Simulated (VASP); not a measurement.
# A VASP study of Te (r2SCAN + rVV10): structure first, properties next, part 5 of 7

How well does r2SCAN + rVV10 reproduce what experiment finds for Te? The cell is relaxed first, and properties follow on it. The start is a cell from a database of measured crystal structures.

VASP 6.6.1, plane waves and PAW; the level of theory is named at each step.

So far, gap on the k-mesh (eV): 0.336 in steps 2, 3, 4 and 6. The relaxed cell has a = 4.483, c = 5.945 Å (conventional setting).

### Step 8. Optical spectrum (r2SCAN + rVV10)

Level of this step: r2SCAN with rVV10; plane waves and PAW (Te) (VASP).

LOPTICS sums transitions from filled to empty bands. The mesh is finer than in the run before. NBANDS is raised for it.

Input file INCAR:

```
SYSTEM = Te
PREC = Accurate
ENCUT = 400
EDIFF = 1E-06
NELM = 100
ISMEAR = 0
SIGMA = 0.05
LREAL = .FALSE.
ALGO = Normal
METAGGA = R2SCAN
LUSE_VDW = .TRUE.
IVDW_NL = 2
BPARAM = 11.95
CPARAM = 0.0093
LASPH = .TRUE.
NBANDS = 33
LORBIT = 11
LWAVE = .FALSE.
LCHARG = .FALSE.
KPAR = 2
LOPTICS = .TRUE.
NEDOS = 1500
CSHIFT = 0.1
```

Input file POSCAR:

```
Te
1.0
    4.4833029524      0.0000000000      0.0000000000
   -2.2416514762      3.8826542496      0.0000000000
    0.0000000000      0.0000000000      5.9449296644
Te
3
Direct
    0.2646617998      0.0000000000      0.3333333333
    0.0000000000      0.2646617998      0.6666666667
    0.7353382002      0.7353382002      0.0000000000
```

Input file KPOINTS:

```
Automatic mesh
0
Gamma
9 9 6
0 0 0
```

PAW data sets: Te (PBE family, release 64).

Launch:

```
$ mpirun -np 2 vasp_std
```

Log:

```text
[... set-up lines as in an earlier step ...]
 entering main loop
       N       E                     dE             d eps       ncg     rms          rms(c)
Total rVV10 correction in eV:      0.4842237    27.8910393
Total rVV10 correction in eV:      0.4842237    27.8910393
DAV:   1    -0.960695306650E+01   -0.96070E+01   -0.50104E+03  4092   0.361E+02
DAV:   2    -0.753455661579E+02   -0.65739E+02   -0.62181E+02  5060   0.833E+01
DAV:   3    -0.787831040949E+02   -0.34375E+01   -0.34022E+01  5197   0.182E+01
DAV:   4    -0.788277197939E+02   -0.44616E-01   -0.44606E-01  4895   0.239E+00
DAV:   5    -0.788287617070E+02   -0.10419E-02   -0.10419E-02  5141   0.370E-01    0.992E+00
Total rVV10 correction in eV:      0.4822616    27.8910391
Total rVV10 correction in eV:      0.4822616    27.8910391
DAV:   6    -0.757203623511E+02    0.31084E+01   -0.29953E-01  4352   0.232E+00    0.705E+00
Total rVV10 correction in eV:      0.4916606    27.8910391
Total rVV10 correction in eV:      0.4916606    27.8910391
DAV:   7    -0.757420554331E+02   -0.21693E-01   -0.50543E-02  5304   0.905E-01    0.155E+00
Total rVV10 correction in eV:      0.4896975    27.8910391
Total rVV10 correction in eV:      0.4896975    27.8910391
DAV:   8    -0.757398438312E+02    0.22116E-02   -0.60192E-03  4771   0.287E-01    0.118E-01
Total rVV10 correction in eV:      0.4899244    27.8910391
Total rVV10 correction in eV:      0.4899244    27.8910391
DAV:   9    -0.757399209694E+02   -0.77138E-04   -0.30701E-04  5264   0.627E-02    0.773E-02
Total rVV10 correction in eV:      0.4903335    27.8910391
Total rVV10 correction in eV:      0.4903335    27.8910391
DAV:  10    -0.757400137139E+02   -0.92745E-04   -0.10970E-04  4660   0.369E-02    0.206E-02
Total rVV10 correction in eV:      0.4904855    27.8910391
Total rVV10 correction in eV:      0.4904855    27.8910391
DAV:  11    -0.757400227521E+02   -0.90382E-05   -0.12629E-05  5072   0.126E-02    0.823E-03
Total rVV10 correction in eV:      0.4904921    27.8910391
Total rVV10 correction in eV:      0.4904921    27.8910391
DAV:  12    -0.757400221517E+02    0.60036E-06   -0.39852E-07  3226   0.281E-03
Total rVV10 correction in eV:      0.4904922    27.8910391
Total rVV10 correction in eV:      0.4904922    27.8910391
Total rVV10 correction in eV:      0.4904928    27.8910391
Total rVV10 correction in eV:      0.4904928    27.8910391
   1 F= -.75740022E+02 E0= -.75740022E+02  d E =-.407577E-08
 optical routines
 imaginary and real dielectric function
 direction            1
 direction            2
 direction            3
```

Wall time 2.6 min (2 MPI ranks of Intel Xeon 6975P-C (Granite Rapids), shared host); peak memory 0.75 GiB; 4.7 min of CPU time.

OUTCAR, selected parts (step 8):

```text
   k-points           NKPTS =     62   k-points in BZ     NKDIM =     62   number of bands    NBANDS=     33

   NELECT =      18.0000    total number of electrons

 E-fermi :   5.7440

 k-point     1 :       0.0000    0.0000    0.0000
  band No.  band energies     occupation
    ...
      5       2.7108      2.00000
      6       2.7108      2.00000
      7       3.8682      2.00000
      8       3.8682      2.00000
      9       4.7528      2.00000
     10       6.7123      0.00000
     11       6.7123      0.00000
     12       7.3608      0.00000
     13      10.8924      0.00000
     14      10.8924      0.00000
    ...

  Total       -0.0424844     -0.0424844     -0.0103911      0.0000000      0.0000000     -0.0000000
  in kB       -0.6577583     -0.6577583     -0.1608788      0.0000000      0.0000000     -0.0000000
  external PRESSURE =      -0.4921318 kB  Pullay stress =       0.0000000 kB

 POSITION                                       TOTAL-FORCE (eV/Angst)
 -----------------------------------------------------------------------------------
      1.18656      0.00000      1.98164         0.003921     -0.000000      0.000000
     -0.59328      1.02759      3.96329        -0.001960      0.003395     -0.000000
      1.64837      2.85506      0.00000        -0.001960     -0.003395      0.000000
 -----------------------------------------------------------------------------------
    total drift:                                0.000000      0.000000      0.000000

  FREE ENERGIE OF THE ION-ELECTRON SYSTEM (eV)
  ---------------------------------------------------
  free  energy   TOTEN  =       -75.7400221517 eV

  energy  without entropy=      -75.7400221477  energy(sigma->0) =      -75.74002215

 plasma frequency squared (from intraband transitions) (eV^2)
  --------------------------------------------------------------------------------------
       0.000       0.000       0.000
       0.000       0.000       0.000
       0.000       0.000       0.000

[... 11 parts as in an earlier step ...]

[... 5 further parts left out ...]
```

With so small a gap the low-energy part of the spectrum hangs on the few k-points near the gap and is not converged. These are independent-particle spectra without excitons or local fields, and fine structure depends on the mesh and on CSHIFT.

Numbers from this step:

- bands: 33
- irreducible k-points: 62
- Fermi energy: 5.744 eV
- pressure: -0.04921 GPa

The imaginary dielectric function has structure finer than the step of the table below, so its rows give means over 1 eV, whole bins alone (the curve runs from 0 to 25.0 eV). Peaks (eV: height): xx 0.4: 23.7, 2.1: 46.9; zz 1.4: 59.6, 1.9: 73.4.

Table of imaginary dielectric function by photon energy; means over each step:

```
photon energy (eV)      xx      zz
                 1    13.9    31.4
                 2    35.0    50.8
                 3    12.5    15.2
                 4    3.73    5.53
                 5    3.09    4.32
                 6    3.10    3.56
                 7    5.29    3.66
                 8    5.52    2.60
                 9    3.33    2.44
                10    2.33    1.52
                11    1.54    1.11
                12    1.15   0.887
                13   0.927   0.632
                14   0.860   0.665
                15   0.679   0.648
                16   0.431   0.414
                17   0.317   0.261
                18   0.215   0.190
                19   0.148   0.131
                20  0.1000  0.0970
                21  0.0635  0.0623
                22  0.0379  0.0391
                23  0.0205  0.0223
                24  0.0114  0.0116
```

The real dielectric function by photon energy:

```
photon energy (eV)       xx        zz
                 0     41.0      43.0
                 1     37.5      72.4
                 2     5.80     -11.3
                 3    -8.98     -15.2
                 4    -3.15     -6.44
                 5   -0.742     -3.51
                 6     1.17     -2.42
                 7     1.54     -1.89
                 8    -1.61     -2.01
                 9    -2.14     -2.19
                10    -1.82     -1.67
                11    -1.35     -1.22
                12    -1.02    -0.906
                13   -0.716    -0.612
                14   -0.525    -0.277
                15   -0.532    -0.269
                16   -0.385    -0.356
                17   -0.213    -0.140
                18  -0.0592  -0.00545
                19   0.0515     0.102
                20    0.150     0.198
                21    0.255     0.279
                22    0.335     0.354
                23    0.405     0.419
                24    0.470     0.480
```

The mean of ε2 over directions passes 5 % of its top at 0.17 eV, against a least direct gap of 0.34 eV on this mesh; what lies under the gap is the tail of the broadening by CSHIFT.

### Step 9. Band structure (r2SCAN + rVV10 + SOC)

This step: r2SCAN with rVV10, spin-orbit coupling; plane waves and PAW (Te) (VASP 6.6.1).

Levels along the symmetry lines show where the bands peak and cross; KPOINTS_OPT computes them in the converged potential. Spin-orbit coupling needs spinors and the noncollinear program, where each band holds one electron.

Edit INCAR of step 8 so:

```diff
@@ -15,3 +15,7 @@
 LASPH = .TRUE.
-NBANDS = 33
+LNONCOLLINEAR = .TRUE.
+MAGMOM = 0 0 0 0 0 0 0 0 0
+NBANDS = 30
+GGA_COMPAT = .FALSE.
+LSORBIT = .TRUE.
 LORBIT = 11
@@ -20,4 +24 @@
 KPAR = 2
-LOPTICS = .TRUE.
-NEDOS = 1500
-CSHIFT = 0.1
```

POSCAR is that of step 8.

Input file KPOINTS:

```
Automatic mesh
0
Gamma
5 5 3
0 0 0
```

Input file KPOINTS_OPT:

```
Line mode
16
Line-mode
Reciprocal
  0.00000000   0.00000000   0.00000000 GAMMA
  0.50000000   0.00000000   0.00000000 M

  0.50000000   0.00000000   0.00000000 M
  0.33333333   0.33333333   0.00000000 K

  0.33333333   0.33333333   0.00000000 K
  0.00000000   0.00000000   0.00000000 GAMMA

  0.00000000   0.00000000   0.00000000 GAMMA
  0.00000000   0.00000000   0.50000000 A

  0.00000000   0.00000000   0.50000000 A
  0.50000000   0.00000000   0.50000000 L

  0.50000000   0.00000000   0.50000000 L
  0.33333333   0.33333333   0.50000000 H

  0.33333333   0.33333333   0.50000000 H
  0.00000000   0.00000000   0.50000000 A

  0.50000000   0.00000000   0.50000000 L
  0.50000000   0.00000000   0.00000000 M

  0.33333333   0.33333333   0.00000000 K
  0.33333333   0.33333333   0.50000000 H
```

Launch:

```
$ mpirun -np 2 vasp_ncl
```

Log:

```text
[... set-up lines as in an earlier step ...]
 entering main loop
       N       E                     dE             d eps       ncg     rms          rms(c)
Total rVV10 correction in eV:      0.4842237    27.8910393
Total rVV10 correction in eV:      0.4842237    27.8910393
DAV:   1     0.217238394312E+01    0.21724E+01   -0.56706E+03   960   0.804E+02
DAV:   2    -0.734930963104E+02   -0.75665E+02   -0.72484E+02  1238   0.143E+02
DAV:   3    -0.790527694628E+02   -0.55597E+01   -0.55103E+01  1186   0.403E+01
DAV:   4    -0.791469908389E+02   -0.94221E-01   -0.94165E-01  1152   0.625E+00
DAV:   5    -0.791492622246E+02   -0.22714E-02   -0.22714E-02  1140   0.102E+00    0.106E+01
Total rVV10 correction in eV:      0.4828506    27.8910391
Total rVV10 correction in eV:      0.4828506    27.8910391
DAV:   6    -0.760401571798E+02    0.31091E+01   -0.47922E-01   966   0.509E+00    0.770E+00
Total rVV10 correction in eV:      0.4877931    27.8910391
Total rVV10 correction in eV:      0.4877931    27.8910391
DAV:   7    -0.760549832170E+02   -0.14826E-01   -0.30136E-02  1122   0.118E+00    0.312E+00
Total rVV10 correction in eV:      0.4915689    27.8910391
Total rVV10 correction in eV:      0.4915689    27.8910391
DAV:   8    -0.760595661699E+02   -0.45830E-02   -0.76512E-03  1096   0.633E-01    0.798E-01
Total rVV10 correction in eV:      0.4908474    27.8910391
Total rVV10 correction in eV:      0.4908474    27.8910391
DAV:   9    -0.760589172524E+02    0.64892E-03   -0.14909E-03  1020   0.241E-01    0.111E-01
Total rVV10 correction in eV:      0.4913086    27.8910391
Total rVV10 correction in eV:      0.4913086    27.8910391
DAV:  10    -0.760590621674E+02   -0.14492E-03   -0.29639E-04  1132   0.102E-01    0.444E-02
Total rVV10 correction in eV:      0.4916033    27.8910391
Total rVV10 correction in eV:      0.4916033    27.8910391
DAV:  11    -0.760591045283E+02   -0.42361E-04   -0.48412E-05  1062   0.471E-02    0.194E-02
Total rVV10 correction in eV:      0.4916682    27.8910391
Total rVV10 correction in eV:      0.4916682    27.8910391
DAV:  12    -0.760591082221E+02   -0.36938E-05   -0.28171E-06  1138   0.129E-02    0.112E-02
Total rVV10 correction in eV:      0.4917523    27.8910391
Total rVV10 correction in eV:      0.4917523    27.8910391
DAV:  13    -0.760591093519E+02   -0.11298E-05   -0.28927E-06  1038   0.133E-02    0.722E-03
Total rVV10 correction in eV:      0.4917501    27.8910391
Total rVV10 correction in eV:      0.4917501    27.8910391
DAV:  14    -0.760591093661E+02   -0.14158E-07   -0.15490E-07   540   0.264E-03
Total rVV10 correction in eV:      0.4917507    27.8910391
Total rVV10 correction in eV:      0.4917507    27.8910391
Total rVV10 correction in eV:      0.4917518    27.8910391
Total rVV10 correction in eV:      0.4917518    27.8910391
   1 F= -.76059109E+02 E0= -.76059109E+02  d E =-.110219E-12  mag=     0.0000     0.0000    -0.0000
 Start KPOINTS_OPT (optional k-point list driver)
k-point batch [1-16\144]
       N       E                     dE             ncg
DAV:   1     0.133610954898E+04   -0.13675E+04      960
DAV:   2     0.743404807560E+02   -0.12618E+04     1288
DAV:   3    -0.207770096002E+02   -0.95117E+02     1162
DAV:   4    -0.225746619791E+02   -0.17977E+01     1212
DAV:   5    -0.226100047050E+02   -0.35343E-01     1156
DAV:   6    -0.226112009525E+02   -0.11962E-02     1284
DAV:   7    -0.226112136815E+02   -0.12729E-04     1156
DAV:   8    -0.226112139820E+02   -0.30050E-06      802
[...]
k-point batch [129-144\144]
       N       E                     dE             ncg
DAV:   1     0.112242682633E+04   -0.65449E+04      960
DAV:   2    -0.441382307035E+02   -0.11666E+04     1270
DAV:   3    -0.123516182105E+03   -0.79378E+02     1192
DAV:   4    -0.125025551338E+03   -0.15094E+01     1060
DAV:   5    -0.125067457908E+03   -0.41907E-01     1084
DAV:   6    -0.125069647866E+03   -0.21900E-02     1144
DAV:   7    -0.125069672616E+03   -0.24750E-04     1076
DAV:   8    -0.125069673711E+03   -0.10949E-05      762
DAV:   9    -0.125069673822E+03   -0.11043E-06      570
```

The job ended after 9.7 min (2 MPI ranks; peak memory 1.1 GiB; 18 min of CPU time).

Parts of OUTCAR (step 9):

```text
   k-points           NKPTS =     16   k-points in BZ     NKDIM =     16   number of bands    NBANDS=     30

   NELECT =      18.0000    total number of electrons

 E-fermi :   5.5389

 k-point     1 :       0.0000    0.0000    0.0000
  band No.  band energies     occupation
    ...
     14       3.8927      1.00000
     15       3.9160      1.00000
     16       3.9160      1.00000
     17       4.7710      1.00000
     18       4.7710      1.00000
     19       6.3807      0.00000
     20       6.3807      0.00000
     21       6.9570      0.00000
     22       6.9570      0.00000
     23       7.5034      0.00000
    ...

  Total        0.1283945      0.1283945      0.2261877     -0.0000000      0.0000000      0.0000000
  in kB        1.9878490      1.9878490      3.5019182     -0.0000000      0.0000000      0.0000000
  external PRESSURE =       2.4925387 kB  Pullay stress =       0.0000000 kB

 POSITION                                       TOTAL-FORCE (eV/Angst)
 -----------------------------------------------------------------------------------
      1.18656      0.00000      1.98164         0.047296      0.000000     -0.000000
     -0.59328      1.02759      3.96329        -0.023648      0.040960      0.000000
      1.64837      2.85506      0.00000        -0.023648     -0.040960      0.000000
 -----------------------------------------------------------------------------------
    total drift:                               -0.000000     -0.000000      0.000000

  FREE ENERGIE OF THE ION-ELECTRON SYSTEM (eV)
  ---------------------------------------------------
  free  energy   TOTEN  =       -76.0591093661 eV

  energy  without entropy=      -76.0591093661  energy(sigma->0) =      -76.05910937

 Spin-Orbit-Coupling matrix elements
 Ion:    1  E_soc:     -0.2181690
 Ion:    2  E_soc:     -0.2181690
 Ion:    3  E_soc:     -0.2181690

 magnetization (x)
# of ion       s       p       d       tot
------------------------------------------
    1       -0.000  -0.000   0.000  -0.000
    2        0.000   0.000  -0.000   0.000
    3        0.000   0.000  -0.000   0.000
--------------------------------------------------
tot          0.000  -0.000   0.000  -0.000

 magnetization (y)
# of ion       s       p       d       tot
------------------------------------------
    1       -0.000   0.000   0.000   0.000
    2       -0.000  -0.000   0.000  -0.000
    3        0.000   0.000  -0.000   0.000
--------------------------------------------------
tot         -0.000   0.000   0.000   0.000

 magnetization (z)
# of ion       s       p       d       tot
------------------------------------------
    1        0.000  -0.000  -0.000  -0.000
    2       -0.000  -0.000   0.000  -0.000
    3        0.000   0.000   0.000   0.000
--------------------------------------------------
tot          0.000  -0.000   0.000  -0.000

[... 7 parts as in an earlier step ...]

[... 9 further parts left out ...]
```

Numbers from this step:

| Property | Result |
| --- | --- |
| SCF cycles | 14 |
| bands | 30 |
| irreducible k-points | 16 |
| free energy (TOTEN) | -76.0591 eV |
| Fermi energy | 5.539 eV |
| pressure | 0.2493 GPa |
| least gap on mesh and path | 0.1311 eV |
| least direct gap on mesh and path | 0.1311 eV |

On-site spin-orbit energy by atom:

```
atom  on-site spin-orbit energy (eV)
 Te1                          -0.218
 Te2                          -0.218
 Te3                          -0.218
```

The electronic bands at the labelled points (eV, zero at the valence-band top; v1 is the highest filled band, c1 the lowest empty one):

```
          point     v4     v3     v2     v1    c1    c2    c3    c4
              Γ  -1.88  -1.88  -1.02  -1.02  0.58  0.58  1.16  1.16
0.53 of the way  -1.40  -1.20  -1.12  -0.98  0.80  0.88  1.10  1.14
              M  -1.37  -1.37  -1.10  -1.10  0.87  0.87  0.98  0.98
0.53 of the way  -2.34  -2.26  -2.15  -2.13  1.81  1.84  2.19  2.20
              K  -3.19  -3.16  -2.81  -2.81  2.71  2.75  2.91  2.91
0.47 of the way  -2.00  -1.93  -1.55  -1.51  1.55  1.59  1.68  1.71
              Γ  -1.88  -1.88  -1.02  -1.02  0.58  0.58  1.16  1.16
0.47 of the way  -1.75  -1.59  -1.16  -1.01  0.40  0.42  0.78  0.92
              A  -1.45  -1.45  -1.18  -1.18  0.34  0.34  0.51  0.51
0.53 of the way  -2.17  -2.08  -1.53  -1.38  1.06  1.23  1.86  2.02
              L  -2.32  -2.32  -0.37  -0.37  0.71  0.71  1.75  1.75
0.53 of the way  -1.40  -1.39  -0.25  -0.24  0.62  0.66  1.40  1.44
              H  -0.37  -0.37  -0.12   0.00  0.13  0.13  1.25  1.30
0.53 of the way  -1.85  -1.81  -1.13  -1.05  0.64  0.71  2.03  2.04
              A  -1.45  -1.45  -1.18  -1.18  0.34  0.34  0.51  0.51
      jump to L  -2.32  -2.32  -0.37  -0.37  0.71  0.71  1.75  1.75
0.47 of the way  -2.00  -1.86  -1.68  -1.45  1.05  1.16  1.85  2.13
              M  -1.37  -1.37  -1.10  -1.10  0.87  0.87  0.98  0.98
      jump to K  -3.19  -3.16  -2.81  -2.81  2.71  2.75  2.91  2.91
0.47 of the way  -1.92  -1.83  -1.53  -1.31  1.78  1.91  2.43  2.44
              H  -0.37  -0.37  -0.12   0.00  0.13  0.13  1.25  1.30
```

The gap moves by -0.17 eV against r2SCAN with rVV10, which ran on another mesh.

On this path the gap is direct, 0.13 eV, with the valence top at H and the conduction bottom at H.

(Continued in part 6 of 7.)

[Lines on the potential files, build, host, timing and source positions are cut from VASP's logs without a mark.]

[Logs are printed without paths, hosts, clocks, repeated set-up lines and the standing remarks that a program may print on its own settings, such as how far it seeks lower states.]

[Hosts, paths, dates, database ids (printed as entryN), source tags and the programs' standing remarks are cut or masked in the printed files.]

[A measured line is paired with the nearest computed mode of its activity, which favours agreement.]

[In band tables of VASP the shares of atoms and orbitals are scaled to a sum of 1 inside the atoms' spheres.]
